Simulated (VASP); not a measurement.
Output of a VASP run:

**OUTCAR**
```
 ion  position               nearest neighbor table
   1  0.000  0.000  0.000-   2 2.53   3 2.53   3 2.53   2 2.53   3 2.53   2 2.53
   2  0.333  0.667  0.257-   1 2.53   1 2.53   1 2.53
   3  0.667  0.333  0.743-   1 2.53   1 2.53   1 2.53
  LATTYP: Found a hexagonal cell.
 ALAT       =     3.5979242491
 C/A-ratio  =     1.5684242328
 Subroutine PRICEL returns:
 Original cell was already a primitive cell.
 Subroutine GETGRP returns: Found 12 space group operations
The static configuration has the point symmetry D_3d.
The dynamic configuration has the point symmetry D_3d.
 Subroutine INISYM returns: Found 12 space group operations
 Subroutine IBZKPT returns following result:
 Found     58 irreducible k-points:

 Following reciprocal coordinates:
            Coordinates               Weight
  0.000000  0.000000  0.000000      1.000000
  0.100000 -0.000000  0.000000      6.000000
  0.200000 -0.000000  0.000000      6.000000
  0.300000  0.000000  0.000000      6.000000
  0.400000 -0.000000  0.000000      6.000000
  0.500000  0.000000  0.000000      3.000000
  0.100000  0.100000  0.000000      6.000000
  0.200000  0.100000  0.000000     12.000000
  0.300000  0.100000  0.000000     12.000000
  0.400000  0.100000  0.000000     12.000000
  0.200000  0.200000  0.000000      6.000000
  0.300000  0.200000  0.000000     12.000000
  0.400000  0.200000  0.000000      6.000000
  0.300000  0.300000  0.000000      6.000000
  0.000000  0.000000  0.200000      2.000000
  0.100000 -0.000000  0.200000      6.000000
 -0.000000  0.100000  0.200000      6.000000
  0.200000 -0.000000  0.200000      6.000000
 -0.000000  0.200000  0.200000      6.000000
  0.300000  0.000000  0.200000      6.000000
  0.000000  0.300000  0.200000      6.000000
  0.400000 -0.000000  0.200000      6.000000
 -0.000000  0.400000  0.200000      6.000000
  0.500000  0.000000  0.200000      6.000000
  0.100000  0.100000  0.200000     12.000000
  0.200000  0.100000  0.200000     12.000000
 -0.100000  0.300000  0.200000     12.000000
  0.300000  0.100000  0.200000     12.000000
 -0.100000  0.400000  0.200000     12.000000
  0.400000  0.100000  0.200000     12.000000
 -0.100000  0.500000  0.200000     12.000000
  0.200000  0.200000  0.200000     12.000000
  0.300000  0.200000  0.200000     12.000000
 -0.200000  0.500000  0.200000     12.000000
  0.400000  0.200000  0.200000     12.000000
  0.300000  0.300000  0.200000     12.000000
  0.000000  0.000000  0.400000      2.000000
  0.100000 -0.000000  0.400000      6.000000
 -0.000000  0.100000  0.400000      6.000000
  0.200000 -0.000000  0.400000      6.000000
   k-points           NKPTS =     58   k-points in BZ     NKDIM =     58   number of bands    NBANDS=     16
   number of dos      NEDOS =    601   number of ions     NIONS =      3
   total plane-waves  NPLWV =  32928
   dimension x,y,z NGX =    28 NGY =   28 NGZ =   42
   dimension x,y,z NGXF=    56 NGYF=   56 NGZF=   84
   ions per type =               1   2
   PREC   = accura    normal or accurate (medium, high low for compatibility)
   ISTART =      0    job   : 0-new  1-cont  2-samecut
   ICHARG =      2    charge: 1-file 2-atom 10-const
   ISPIN  =      1    spin polarized calculation?
   LNONCOLLINEAR =      F non collinear calculations
   LSORBIT =      F    spin-orbit coupling
   INIWAV =      1    electr: 0-lowe 1-rand  2-diag
   ENCUT  =  520.0 eV  38.22 Ry    6.18 a.u.   6.69  6.69 10.49*2*pi/ulx,y,z
   NELM   =    100;   NELMIN=  2; NELMDL= -5     # of ELM steps
   EDIFF  = 0.1E-06   stopping-criterion for ELM
   LREAL  =      F    real-space projection
   NLSPLINE    = F    spline interpolate recip. space projectors
   LMAXMIX     =    4 max onsite mixed and CHGCAR
   VOSKOWN=      0    Vosko Wilk Nusair interpolation
   EDIFFG = 0.1E-05   stopping-criterion for IOM
   NSW    =      0    number of steps for IOM
...
```

### OSZICAR
```
       N       E                     dE             d eps       ncg     rms          rms(c)
DAV:   1     0.170252397544E+03    0.17025E+03   -0.12345E+04  1856   0.140E+03
DAV:   2    -0.157523464533E+02   -0.18600E+03   -0.18435E+03  2488   0.316E+02
DAV:   3    -0.251700870118E+02   -0.94177E+01   -0.93961E+01  3312   0.666E+01
DAV:   4    -0.253329865611E+02   -0.16290E+00   -0.16287E+00  2496   0.834E+00
DAV:   5    -0.253378262483E+02   -0.48397E-02   -0.48396E-02  3024   0.106E+00    0.184E+01
DAV:   6    -0.234957915330E+02    0.18420E+01   -0.79223E+00  2200   0.158E+01    0.900E+00
DAV:   7    -0.234048929444E+02    0.90899E-01   -0.64125E-01  2816   0.482E+00    0.378E+00
DAV:   8    -0.233993239214E+02    0.55690E-02   -0.76364E-02  2640   0.178E+00    0.746E-01
DAV:   9    -0.233979913625E+02    0.13326E-02   -0.91181E-03  2440   0.721E-01    0.399E-01
DAV:  10    -0.233980450482E+02   -0.53686E-04   -0.16152E-03  2960   0.315E-01    0.212E-01
DAV:  11    -0.233980029502E+02    0.42098E-04   -0.12038E-04  2528   0.865E-02    0.514E-02
DAV:  12    -0.233980055069E+02   -0.25566E-05   -0.24340E-05  2440   0.336E-02    0.207E-02
DAV:  13    -0.233980045582E+02    0.94862E-06   -0.46005E-06  2432   0.118E-02    0.784E-03
DAV:  14    -0.233980045753E+02   -0.17093E-07   -0.15559E-07  1944   0.274E-03
   1 F= -.23398005E+02 E0= -.23398005E+02  d E =0.000000E+00
```

### OUTCAR
```
------------------------ aborting loop because EDIFF is reached ----------------------------------------
  FORCE on cell =-STRESS in cart. coord.  units (eV):
  Direction    XX          YY          ZZ          XY          YZ          ZX
  --------------------------------------------------------------------------------------
  Total       -0.0382890     -0.0382890      0.0243316      0.0000000      0.0000000      0.0000000
  in kB       -0.9696931     -0.9696931      0.6162135      0.0000000      0.0000000      0.0000000
  external PRESSURE =      -0.4410576 kB  Pullay stress =       0.0000000 kB
  volume of cell :       63.26
      direct lattice vectors                 reciprocal lattice vectors
     1.798962115 -3.115893806  0.000000000     0.277938038 -0.160467600  0.000000000
     1.798962115  3.115893806  0.000000000     0.277938038  0.160467600  0.000000000
     0.000000000  0.000000000  5.643071580     0.000000000  0.000000000  0.177208456
 POSITION                                       TOTAL-FORCE (eV/Angst)
 -----------------------------------------------------------------------------------
      0.00000      0.00000      0.00000        -0.000000     -0.000000      0.000000
      1.79896      1.03863      1.45124         0.000000      0.000000      0.005159
      1.79896     -1.03863      4.19183         0.000000     -0.000000     -0.005159
 -----------------------------------------------------------------------------------
    total drift:                               -0.000000      0.000000      0.000000
  FREE ENERGIE OF THE ION-ELECTRON SYSTEM (eV)
  ---------------------------------------------------
  free  energy   TOTEN  =       -23.3980045753 eV

  energy  without entropy=      -23.3980045753  energy(sigma->0) =      -23.39800458

 total charge

# of ion       s       p       d       tot
------------------------------------------
    1        2.181   6.030   1.524   9.736
    2        1.346   2.405   0.000   3.751
    3        1.346   2.405   0.000   3.751
--------------------------------------------------
tot          4.872  10.840   1.524  17.237
```
(Selected blocks of OUTCAR.)

### POSCAR
```
ZrS2
1
    1.7989621154    -3.1158938059     0.0000000000
    1.7989621154     3.1158938059     0.0000000000
    0.0000000000     0.0000000000     5.6430715801
Zr S
1 2
Direct
  0.0000000000   0.0000000000   0.0000000000
  0.3333330000   0.6666670000   0.2571723450
  0.6666670000   0.3333330000   0.7428276550
```

Reconstruct the remaining input files.

This is not unique; one that fits is the input of the run itself, LDA (Ceperley-Alder, Perdew-Zunger), plane waves, VASP's LDA PAW potentials (set 64).

INCAR:
```
SYSTEM = ZrS2
PREC = Accurate
ENCUT = 520
EDIFF = 1E-7
NELM = 100
ALGO = Normal
LREAL = .FALSE.
LASPH = .TRUE.
ISMEAR = -5
LMAXMIX = 4
LWAVE = .FALSE.
LCHARG = .TRUE.
LORBIT = 11
NEDOS = 601
ISIF = 2
```

KPOINTS:
```
Automatic mesh
0
gamma
10 10 5
0 0 0
```

POTCAR, in this order: Zr_sv S (LDA.64 set). Program: vasp_std.

The compound is ZrS2 in the 1T layered structure. It was relaxed first, which changed the volume by -6 %.
